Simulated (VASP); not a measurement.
Consider the following.

```
TiSe2
1.0
    3.55611     0.00000     0.00000
   -1.77805     3.07968     0.00000
    0.00000     0.00000    19.97512
Se Ti
2 1
Direct
  0.66667   0.33333   0.41962
  0.33333   0.66667   0.58039
  0.00000   0.00000   0.50000
```

Method: r2SCAN meta-GGA, VASP's PBE PAW potentials (set 64) (plane waves; VASP). Numerical set-up: PREC = Normal, EDIFF = 1E-5, 400 eV cut-off, 18×18×1 Γ-centred mesh, first-order Methfessel-Paxton smearing of 0.10 eV, potentials Se Ti_sv.

Task: The ions and cell shape at fixed volume are relaxed. Give the cell that the relaxation ends in.

Result: 
```
TiSe2
1.0
    3.56610     0.00000     0.00000
   -1.78305     3.08833     0.00000
    0.00000     0.00000    19.86334
Se Ti
2 1
Direct
  0.66667   0.33333   0.42375
  0.33333   0.66667   0.57625
  0.00000   0.00000   0.50000
```

Task: How much energy does the relaxation gain?

Result: The energy (σ→0) changes by -26.1 meV/atom, in 5 ionic steps.

The cell is a sheet with vacuum, built from TiSe2 (1T layered).
